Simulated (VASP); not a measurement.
These are PBE GGA, VASP's PBE PAW potentials (set 64) (plane waves; VASP) values and carry that method's errors.

A VASP calculation is set up with these files.

### KPOINTS
```
Automatic mesh
0
Gamma
12 12 12
0 0 0
```

**POSCAR**
```
ZrC
1
    0.0000000000     2.3790350736     2.3554802709
    2.3790350736     0.0000000000     2.3554802709
    2.3790350736     2.3790350736     0.0000000000
Zr C
1 1
Direct
  0.0000000000   0.0000000000   0.0000000000
  0.5000000000   0.5000000000   0.5000000000
```

### INCAR
```
# general
SYSTEM  = ZrC
PREC    = Accurate
ENCUT   = 600
LREAL   = F
LASPH   = T

# electronic loop
EDIFF   = 1E-7
NELM    = 100
ALGO    = Normal
LMAXMIX = 4

# smearing
ISMEAR  = 1
SIGMA   = 0.1

# functional
GGA     = PE

# ions
IBRION  = 2
NSW     = 30
ISIF    = 2
EDIFFG  = -0.01

# output
LWAVE   = F
LCHARG  = F
```

POTCAR, in this order: Zr_sv C (PBE.64 set). Program: vasp_std.

What VASP printed:

OSZICAR:
```
       N       E                     dE             d eps       ncg     rms          rms(c)
DAV:   1     0.119508192085E+03    0.11951E+03   -0.97478E+03  3912   0.151E+03
DAV:   2    -0.163987914684E+02   -0.13591E+03   -0.12806E+03  4560   0.348E+02
DAV:   3    -0.226806230681E+02   -0.62818E+01   -0.61216E+01  5680   0.676E+01
DAV:   4    -0.229552266638E+02   -0.27460E+00   -0.27444E+00  5236   0.132E+01
DAV:   5    -0.229615277103E+02   -0.63010E-02   -0.63021E-02  5576   0.177E+00    0.201E+01
DAV:   6    -0.196150751855E+02    0.33465E+01   -0.17136E+01  4404   0.284E+01    0.759E+00
DAV:   7    -0.194664624084E+02    0.14861E+00   -0.84796E-01  4580   0.733E+00    0.555E+00
DAV:   8    -0.194566899986E+02    0.97724E-02   -0.15074E-01  4208   0.368E+00    0.135E+00
DAV:   9    -0.194527788342E+02    0.39112E-02   -0.31143E-02  5016   0.121E+00    0.456E-01
DAV:  10    -0.194531349624E+02   -0.35613E-03   -0.20480E-03  4516   0.584E-01    0.338E-01
DAV:  11    -0.194529450692E+02    0.18989E-03   -0.73106E-04  4460   0.219E-01    0.175E-02
DAV:  12    -0.194529439926E+02    0.10766E-05   -0.12496E-05  5712   0.389E-02    0.117E-02
DAV:  13    -0.194529436014E+02    0.39120E-06   -0.47692E-07  4716   0.680E-03    0.106E-03
DAV:  14    -0.194529436235E+02   -0.22022E-07   -0.19542E-08  2548   0.122E-03
   1 F= -.19452944E+02 E0= -.19452898E+02  d E =-.194529E+02
```

OUTCAR:
```
------------------------ aborting loop because EDIFF is reached ----------------------------------------
  FORCE on cell =-STRESS in cart. coord.  units (eV):
  Direction    XX          YY          ZZ          XY          YZ          ZX
  --------------------------------------------------------------------------------------
  Total       -0.8871790     -0.8871790     -0.3626796      0.0000000      0.0000000      0.0000000
  in kB      -53.3102474    -53.3102474    -21.7932760      0.0000000      0.0000000      0.0000000
  external PRESSURE =     -42.8045903 kB  Pullay stress =       0.0000000 kB
  volume of cell :       26.66
      direct lattice vectors                 reciprocal lattice vectors
     0.000000000  2.379035074  2.355480271    -0.210169243  0.210169243  0.212270935
     2.379035074  0.000000000  2.355480271     0.210169243 -0.210169243  0.212270935
     2.379035074  2.379035074  0.000000000     0.210169243  0.210169243 -0.212270935
 POSITION                                       TOTAL-FORCE (eV/Angst)
 -----------------------------------------------------------------------------------
      0.00000      0.00000      0.00000         0.000000     -0.000000      0.000000
      2.37904      2.37904      2.35548        -0.000000      0.000000     -0.000000
 -----------------------------------------------------------------------------------
    total drift:                                0.000000      0.000000      0.000000
  FREE ENERGIE OF THE ION-ELECTRON SYSTEM (eV)
  ---------------------------------------------------
  free  energy   TOTEN  =       -19.4529436235 eV

  energy  without entropy=      -19.4528079469  energy(sigma->0) =      -19.45289840

 reached required accuracy - stopping structural energy minimisation
```
(Selected blocks of OUTCAR.)

The compound is ZrC in the rock salt structure. This cell was strained or had an atom moved on purpose.
